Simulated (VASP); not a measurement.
# AgF (P6_3mc) in VASP: notebook, part 2 of 2

VASP 6.6.1.

### 3 Single point, r2SCAN

Input file POSCAR:

```
AgF
1.0
    3.0859288886      0.0000000000      0.0000000000
   -1.5429644443      2.6724928118      0.0000000000
    0.0000000000      0.0000000000      7.4438726084
Ag F
2 2
Direct
    0.3333333333      0.6666666667      0.0432209601
    0.6666666667      0.3333333333      0.5432209601
    0.3333333333      0.6666666667      0.3317790399
    0.6666666667      0.3333333333      0.8317790399
```

Input file INCAR.step1:

```
SYSTEM = AgF
ALGO = Normal
EDIFF = 1E-4
ENCUT = 520
GGA = PE
ISMEAR = 1
LASPH = .True.
LCHARG = .False.
LREAL = .False.
LWAVE = .True.
NBANDS = 26
NELM = 60
PREC = Accurate
SIGMA = 0.2
```

Input file INCAR.step2:

```
SYSTEM = AgF
ALGO = Normal
EDIFF = 1E-6
ENCUT = 520
ISIF = 2
ISMEAR = 1
ISTART = 1
LASPH = .True.
LCHARG = .False.
LMIXTAU = .True.
LREAL = .False.
LWAVE = .False.
METAGGA = R2SCAN
NBANDS = 26
NELM = 60
PREC = Accurate
SIGMA = 0.2
```

Input file KPOINTS:

```
k-points
0
Gamma
  6 6 2
  0 0 0
```

Potentials or basis: VASP PAW PBE potentials, release 64 (Ag, F).

On the command line:

```sh
> cat potpaw_PBE.64/Ag/POTCAR potpaw_PBE.64/F/POTCAR > POTCAR
> cp INCAR.step1 INCAR
> mpirun -np 1 vasp_std > vasp.out
> cp INCAR.step2 INCAR
> mpirun -np 1 vasp_std > vasp.out
```

OUTCAR:

```text
SYSTEM = AgF
   EDIFF = 1E-6
   ENCUT = 520
   ISIF = 2
   ISMEAR = 1
   ISTART = 1
   LASPH = .True.
   LREAL = .False.
   METAGGA = R2SCAN
   NELM = 60
   PREC = Accurate

 ion  position               nearest neighbor table
   1  0.333  0.667  0.043-   3 2.15   4 2.38   4 2.38   4 2.38
   2  0.667  0.333  0.543-   4 2.15   3 2.38   3 2.38   3 2.38
   3  0.333  0.667  0.332-   1 2.15   2 2.38   2 2.38   2 2.38
   4  0.667  0.333  0.832-   2 2.15   1 2.38   1 2.38   1 2.38

  LATTYP: Found a hexagonal cell.
 ALAT       =     3.0859288886
 C/A-ratio  =     2.4121983614

  Lattice vectors:

 A1 = (   3.0859288886,   0.0000000000,   0.0000000000)
 A2 = (  -1.5429644443,   2.6724928118,   0.0000000000)
 A3 = (   0.0000000000,   0.0000000000,   7.4438726084)

Analysis of symmetry for initial positions (statically):
=====================================================================
 Subroutine PRICEL returns:
 Original cell was already a primitive cell.

 Routine SETGRP: Setting up the symmetry group for a
 hexagonal supercell.

 Subroutine GETGRP returns: Found 12 space group operations
 (whereof  6 operations were pure point group operations)
 out of a pool of 24 trial point group operations.

The static configuration has the point symmetry C_3v.
 The point group associated with its full space group is C_6v.

Analysis of symmetry for dynamics (positions and initial velocities):
=====================================================================
 Subroutine PRICEL returns:
 Original cell was already a primitive cell.

 Routine SETGRP: Setting up the symmetry group for a
 hexagonal supercell.

 Subroutine GETGRP returns: Found 12 space group operations
 (whereof  6 operations were pure point group operations)
 out of a pool of 24 trial point group operations.

The dynamic configuration has the point symmetry C_3v.
 The point group associated with its full space group is C_6v.

 Subroutine INISYM returns: Found 12 space group operations
 (whereof  6 operations are pure point group operations),
 and found     1 'primitive' translations

----------------------------------------------------------------------------------------

                                     Primitive cell

  volume of cell :      61.3905

  direct lattice vectors                    reciprocal lattice vectors
     3.085928889  0.000000000  0.000000000     0.324051537  0.187091242  0.000000000
    -1.542964444  2.672492812  0.000000000     0.000000000  0.374182484  0.000000000
     0.000000000  0.000000000  7.443872608     0.000000000  0.000000000  0.134338677

  length of vectors
     3.085928889  3.085928889  7.443872608     0.374182484  0.374182484  0.134338677

  position of ions in fractional coordinates (direct lattice)
     0.333333333  0.666666667  0.043220960
     0.666666667  0.333333333  0.543220960
     0.333333333  0.666666667  0.331779040
     0.666666667  0.333333333  0.831779040

  ion indices of the primitive-cell ions
   primitive index   ion index
                 1           1
                 2           2
                 3           3
                 4           4

----------------------------------------------------------------------------------------
[... 30 lines left out ...]
  0.500000  0.000000  0.000000      3.000000
  0.166667  0.166667  0.000000      6.000000
  0.333333  0.166667  0.000000     12.000000
  0.333333  0.333333  0.000000      2.000000
  0.000000  0.000000  0.500000      1.000000
  0.166667 -0.000000  0.500000      6.000000
  0.333333 -0.000000  0.500000      6.000000
  0.500000  0.000000  0.500000      3.000000
  0.166667  0.166667  0.500000      6.000000
  0.333333  0.166667  0.500000     12.000000
  0.333333  0.333333  0.500000      2.000000
   k-points           NKPTS =     14   k-points in BZ     NKDIM =     14   number of bands    NBANDS=     26
   number of dos      NEDOS =    301   number of ions     NIONS =      4
   total plane-waves  NPLWV =  32256
   dimension x,y,z NGX =    24 NGY =   24 NGZ =   56
   dimension x,y,z NGXF=    48 NGYF=   48 NGZF=  112
   ions per type =               2   2
   NGX,Y,Z   is equivalent  to a cutoff of  12.93, 12.93, 12.51 a.u.
   NGXF,Y,Z  is equivalent  to a cutoff of  25.86, 25.86, 25.01 a.u.
 SYSTEM =  AgF
   PREC   = accura    normal or accurate (medium, high low for compatibility)
   ISTART =      1    job   : 0-new  1-cont  2-samecut
   ICHARG =      0    charge: 1-file 2-atom 10-const
   ISPIN  =      1    spin polarized calculation?
   LNONCOLLINEAR =      F non collinear calculations
   LSORBIT =      F    spin-orbit coupling
   LASPH  =      T    aspherical Exc in radial PAW
   ENCUT  =  520.0 eV  38.22 Ry    6.18 a.u.   5.74  5.74 13.84*2*pi/ulx,y,z
   NELM   =     60;   NELMIN=  2; NELMDL=  0     # of ELM steps
   EDIFF  = 0.1E-05   stopping-criterion for ELM
   LREAL  =      F    real-space projection
   EDIFFG = 0.1E-04   stopping-criterion for IOM
   NSW    =      0    number of steps for IOM
   IBRION =     -1    ionic relax: 0-MD 1-quasi-New 2-CG
   NFREE  =      0    steps in history (QN), initial steepest desc. (CG)
   ISIF   =      2    stress and relaxation
   ISYM   =      2    0-nonsym 1-usesym 2-fastsym
   POTIM  = 0.5000    time-step for ionic-motion
   TEBEG  =    0.0;   TEEND  =   0.0 temperature during run
   PSTRESS=    0.0 pullay stress
   NELECT =      36.0000    total number of electrons
   NUPDOWN=      -1.0000    fix difference up-down
   EMIN   =  10.00;   EMAX   =-10.00  energy-range for DOS
   EFERMI =   0.00;   METHOD = LEGACY
   ISMEAR =     1;   SIGMA  =   0.20  broadening in eV -4-tet -1-fermi 0-gaus
   EFERMI_NEDOS =   21; number of points for ismear=-14 and -15
   IALGO  =     38    algorithm
   IMIX   =      4    mixing-type and parameters
     AMIX     =   0.40;   BMIX     =  1.00
     AMIX_MAG =   1.60;   BMIX_MAG =  1.00
  volume/ion in A,a.u.               =      15.35       103.57
  Fermi-wavevector in a.u.,A,eV,Ry     =   1.370278  2.589449 25.547122  1.877660
  Thomas-Fermi vector in A             =   2.496078
   LORBIT       =      0    0 simple, 1 ext, 2 COOP (PROOUT), +10 PAW based schemes
   METAGGA = R2SCAN    functional components
   LHFCALC =     F    Hartree Fock is set to
   AEXX    =    0.0000 exact exchange contribution
   IVDW    =     0    specifies the selected vdW correction
   LEPSILON=     F    determine dielectric tensor
   LRPA    =     F    only Hartree local field effects (RPA)
 non-spin polarized calculation
 Methfessel and Paxton  Order N= 1 SIGMA  =   0.20
  energy-cutoff  :      520.00
  volume of cell :       61.39
 maximum number of plane-waves:      1672
 NGX is ok and might be reduce to    24
   NGX = 11   NGY = 11   NGZ = 27

 number of electron      35.9999983 magnetization

 Free energy of the ion-electron system (eV)
  ---------------------------------------------------
  ext. energy  EPLUGINS =         0.00000000
  ---------------------------------------------------
  free energy    TOTEN  =       -53.21472292 eV

  energy without entropy =      -53.22567755  energy(sigma->0) =      -53.21837446

 E-fermi :   2.4250     XC(G=0): -10.9912

 val. band max:        2.3097591567   @ k =   0.3333   0.1667   0.0000
 cond. band min:       3.0241623781   @ k =   0.0000   0.0000   0.0000
 fundamental gap:      0.7144032214
 Fermi energy:         2.4250076710

 k-point     1 :       0.0000    0.0000    0.0000
  band No.  band energies     occupation
      1     -20.8155      2.00000
      2     -20.7359      2.00000
      3      -3.0769      2.00000
      4      -2.7389      2.00000
      5      -1.1142      2.00000
      6      -1.1142      2.00000
[... 395 lines left out ...]
     25      17.3239      0.00000
     26      17.3239      0.00000

------------------------ aborting loop because EDIFF is reached ----------------------------------------

  FORCE on cell =-STRESS in cart. coord.  units (eV):
  Direction    XX          YY          ZZ          XY          YZ          ZX
  --------------------------------------------------------------------------------------
  -------------------------------------------------------------------------------------
  Total        0.0144161      0.0144161      0.1281070      0.0000000      0.0000000      0.0000000
  in kB        0.3762326      0.3762326      3.3433517      0.0000000      0.0000000      0.0000000
  external PRESSURE =       1.3652723 kB  Pullay stress =       0.0000000 kB

 VOLUME and BASIS-vectors are now :
 -----------------------------------------------------------------------------
  energy-cutoff  :      520.00
  volume of cell :       61.39
      direct lattice vectors                 reciprocal lattice vectors
     3.085928889  0.000000000  0.000000000     0.324051537  0.187091242  0.000000000
    -1.542964444  2.672492812  0.000000000     0.000000000  0.374182484  0.000000000
     0.000000000  0.000000000  7.443872608     0.000000000  0.000000000  0.134338677

 POSITION                                       TOTAL-FORCE (eV/Angst)
 -----------------------------------------------------------------------------------
     -0.00000      1.78166      0.32173         0.000000      0.000000      0.024677
      1.54296      0.89083      4.04367         0.000000      0.000000      0.024677
     -0.00000      1.78166      2.46972         0.000000     -0.000000     -0.024677
      1.54296      0.89083      6.19166        -0.000000      0.000000     -0.024677
 -----------------------------------------------------------------------------------
    total drift:                               -0.000000      0.000000      0.019128

  FREE ENERGIE OF THE ION-ELECTRON SYSTEM (eV)
  ---------------------------------------------------
  free  energy   TOTEN  =       -53.2147229151 eV

  energy  without entropy=      -53.2256775483  energy(sigma->0) =      -53.21837446
```

It took 3 min on 1 thread of AMD EPYC 7R13 (Zen 3), shared host; peak memory 0.15 GiB.

Results:

* Free energy: -53.2147 eV
* Pressure: 0.1 GPa
* Largest force: 0.025 eV/Å
* Band gap on the k mesh: 0.71 eV (least direct gap 1.15 eV)

Forces on the atoms (eV/Å):
```
Ag   0.000  0.000  0.025
Ag   0.000  0.000  0.025
F    0.000  0.000 -0.025
F    0.000  0.000 -0.025
```

Stress tensor (GPa, compression positive):
```
0.04 0.00 0.00
0.00 0.04 0.00
0.00 0.00 0.33
```

Levels at points of the mesh, in eV from the valence-band top:
```
           k point  band 15  band 16  band 17  band 18  band 19  band 20  band 21  band 22
(0.00, 0.00, 0.00)    -1.34    -1.34    -0.44    -0.44     0.71     3.99     6.45    12.00
(0.50, 0.00, 0.00)    -0.96    -0.27    -0.21    -0.16     5.54     5.86     7.22     8.53
(0.00, 0.00, 0.50)    -0.79    -0.79    -0.79    -0.79     2.04     2.04     8.99     8.99
(0.50, 0.00, 0.50)    -0.69    -0.69    -0.35    -0.35     5.59     5.59     7.81     7.81
```

Caveat: the k points lie up to 0.42 Å⁻¹ apart; the PAW data sets were made with another functional, which shifts forces and pressure a little. A k mesh can miss the band edges.

### 4 Single point, r2SCAN

POSCAR is that of step 3.

Input file INCAR.step1:

```
  PREC = Accurate
  ENCUT = 520
  ISMEAR = 1
  SIGMA = 0.1
  LREAL = False
  LASPH = True
  NELM = 60
  NBANDS = 26
  GGA = PE
  ALGO = Normal
  EDIFF = 1E-4
  LWAVE = True
  LCHARG = False
```

Input file INCAR.step2:

```
  PREC = Accurate
  ENCUT = 520
  EDIFF = 1E-7
  ISMEAR = 1
  SIGMA = 0.1
  LREAL = False
  LASPH = True
  NELM = 60
  ALGO = Normal
  ISIF = 2
  LWAVE = False
  LCHARG = False
  METAGGA = R2SCAN
  LMIXTAU = True
  NBANDS = 26
  ISTART = 1
```

Input file KPOINTS:

```
Automatic mesh
0
Gamma
  6 6 2
```

On the command line:

```sh
> cat potpaw_PBE.64/Ag/POTCAR potpaw_PBE.64/F/POTCAR > POTCAR
> cp INCAR.step1 INCAR
> mpirun -np 1 vasp_std > vasp.out
> cp INCAR.step2 INCAR
> mpirun -np 1 vasp_std > vasp.out
```

It used 260 s of CPU time on 1 thread of AMD EPYC 7R13 Processor (Zen 3), with other jobs on the host.

It converged, with:

```yaml
Free_energy: -53.2180 eV
Pressure: 0.0 GPa
Largest_force: 0.018 eV/Å
Band_gap_on_the_k_mesh: 0.71 eV (least direct gap 1.15 eV)
```

Forces on the atoms (eV/Å):
```
Ag   0.000  0.000  0.018
Ag   0.000  0.000  0.018
F    0.000  0.000 -0.018
F    0.000  0.000 -0.018
```

Stress tensor (GPa, compression positive):
```
-0.12  0.00  0.00
 0.00 -0.12  0.00
 0.00  0.00  0.23
```

Levels at points of the mesh, in eV from the valence-band top:
```csv
k point,band 14,band 15,band 16,band 17,band 18,band 19,band 20,band 21,band 22,band 23
"(0.00, 0.00, 0.00)",-1.63,-1.34,-1.34,-0.44,-0.44,0.71,3.99,6.45,12.00,14.18
"(0.50, 0.00, 0.00)",-1.03,-0.96,-0.27,-0.21,-0.16,5.54,5.86,7.22,8.53,12.10
"(0.00, 0.00, 0.50)",-1.92,-0.79,-0.79,-0.79,-0.79,2.04,2.04,8.99,8.99,17.92
"(0.50, 0.00, 0.50)",-1.06,-0.69,-0.69,-0.35,-0.35,5.59,5.59,7.81,7.81,13.49
```

Caveat: the k points lie up to 0.42 Å⁻¹ apart; the PAW data sets were made with another functional, which shifts forces and pressure a little. A k mesh can miss the band edges.

### 5 Overview

```csv
smearing,gap on the mesh (eV),pressure (GPa),largest force (eV/Å)
methfessel-paxton 0.5 eV,0.72,0.1,0.05
methfessel-paxton 0.2 eV,0.71,0.1,0.02
methfessel-paxton 0.1 eV,0.71,0.0,0.02
```

Alike in all rows: task single point; level r2SCAN; potentials or basis VASP PAW PBE potentials, release 64 (Ag, F); no spin polarisation; cell as given; k mesh 6 × 6 × 2; cutoff (eV) 520.

Caveats: all runs use coarse meshes; the PAW data sets were made with another functional, which shifts forces and pressure a little; so wide a smearing heats the electrons, which shifts energies and pressures (at least some runs).

Total energies depend on the potentials used, so only differences within one code and one set of settings carry meaning.
